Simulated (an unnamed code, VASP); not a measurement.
# TeWSe: VASP beside the unnamed code

```
CELL_PARAMETERS angstrom
3.39611 0.00000 0.00000
-1.69806 2.94112 0.00000
0.00000 0.00000 32.00000
ATOMIC_POSITIONS crystal
W 0.00000 0.00000 0.50260
Se 0.33333 0.66667 0.55358
Te 0.33333 0.66667 0.44381
```

The cell was built by a generator and needn't be a form met in nature.

Alike in both runs: functional PBE; dispersion D3(BJ); k mesh 6 × 6 × 1; occupations gaussian, width 0.1 eV; no spin polarisation.

The unnamed code relaxed the structure, and its values are those at the end. VASP's run is a single point on that final structure, the one shown.

|  | VASP | unnamed code |
| --- | --- | --- |
| version | VASP 6.6.1 | unnamed code |
| potentials or method | VASP PAW PBE potentials, release 64 (W_sv, Se, Te) | scalar-relativistic, plane waves, PAW |
| plane-wave cutoff (eV) | 520 | 420 |
| valence electrons in the cell | 26 | 46 |

The unnamed code gave:

- gap on the k mesh at the Fermi level (eV): 1.48
- least direct gap on the mesh (eV): 1.48
- rms of the force components (eV/Å): 0.001

Task: What did VASP give for the same quantities?

Result: gap on the k mesh at the Fermi level (eV): 1.48; least direct gap on the mesh (eV): 1.48; rms of the force components (eV/Å): 0.017.

The two sets of potentials don't hold the same shells in valence. The unnamed code warned: «dispersion_switch_in_reach».

Caveats: spin-orbit coupling is left out, which moves the levels of the heavy elements. As with any semilocal functional, this PBE gap is likely too small.

Time and hardware:

- unnamed code: 54 s of wall time on 1 thread of an Intel Xeon Platinum 8488C (Sapphire Rapids), started by `dft run input.yaml --threads 1 --pin off --max-ram 3072MiB --backend cpu --events-out ev --progress --plain --runs-dir out`.

Each run was timed once on a shared host, so it is rough. The unnamed code's time covers its whole relaxation, of 8 steps. The unnamed code was a development build.
